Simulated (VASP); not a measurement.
## CeMg (space group P-3m1): computed properties

The numbers are results of PBEsol GGA, VASP's PBE PAW potentials (set 64) (plane waves; VASP), not measurements.

```json
{
  "space_group": "P-3m1 (164)",
  "cell": "a = b = 3.082 Å, c = 11.283 Å, α = β = 90.00°, γ = 120.00°",
  "volume_per_atom": "23.20 Å³/atom",
  "band gap (over mesh and band path)": "none (metal, semimetal or under 0.01 eV)",
  "cell_moment": "0.00 μB",
  "hill_bulk_modulus": "44.4 GPa",
  "hill_shear_modulus": "30.3 GPa",
  "Poisson's ratio": "0.222",
  "band_gap_with_spin_orbit_coupling": "none (metallic)",
  "density": "5.88 g/cm³",
  "optical Γ-point spectrum": "23i (×2), 69 (×2), 84, 107 (×2), 152, 230 cm⁻¹",
  "C11": "101 GPa",
  "C12": "12.1 GPa",
  "C13": "17.8 GPa",
  "C33": "104 GPa",
  "C44": "17.8 GPa",
  "C66": "44.2 GPa"
}
```

CeMg is taken in the trigonal space group P-3m1 (No. 164), Pearson symbol hP4. Lattice parameters: a = b = 3.082 Å, c = 11.283 Å, α = β = 90.00°, γ = 120.00°. Ce on 2d has 6 Ce at 3.082 Å and 3 Ce at 3.374 Å and 3 Mg at 3.402 Å (anticuboctahedral). Mg on 2d has 9 Mg at 3.082–3.166 Å and 3 Ce at 3.402 Å (anticuboctahedral). (Neighbours: up to the widest gap in distance over summed covalent radii, below 1.35, at either atom.)

Finite-difference elastic constants of metals are sensitive to mesh and smearing; shear constants can be off by tens of GPa.

The structure comes from a computed database's CeMg entry (P-3m1); how it stands against other phases isn't given here. It was relaxed first, which changed the volume by -6 %. Symmetry was kept, so distortions that lower it aren't found. The imaginary pair at Γ (23i cm⁻¹) means that the structure as computed isn't a minimum, and the elastic constants belong to this symmetry-held structure.

The run ended without moments. Plain PBEsol, with no Hubbard U, tends to delocalise cerium's 4f electrons, whereas the known cubic phase of CeMg has local 4f moments. The volume here is therefore probably too small for cerium with a localised 4f electron, and the other properties belong to the non-magnetic state.
